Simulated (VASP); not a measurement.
These are r2SCAN meta-GGA, VASP's PBE PAW potentials (set 64) (plane waves; VASP) values and carry that method's errors.

Gaps are without spin-orbit coupling.

volume per atom: 13.52 Å³/atom
band gap (over mesh and band path): 7.97 eV
smallest direct gap (over mesh and band path): 8.23 eV

Question: Which relaxed crystal gives these values?
(A) AlSb, F-43m (216)
(B) CaF2, Fm-3m (225)
(C) SnS2, P-3m1 (164)
(D) SrF2, Fm-3m (225)

Answer: B, CaF2, Fm-3m (225)
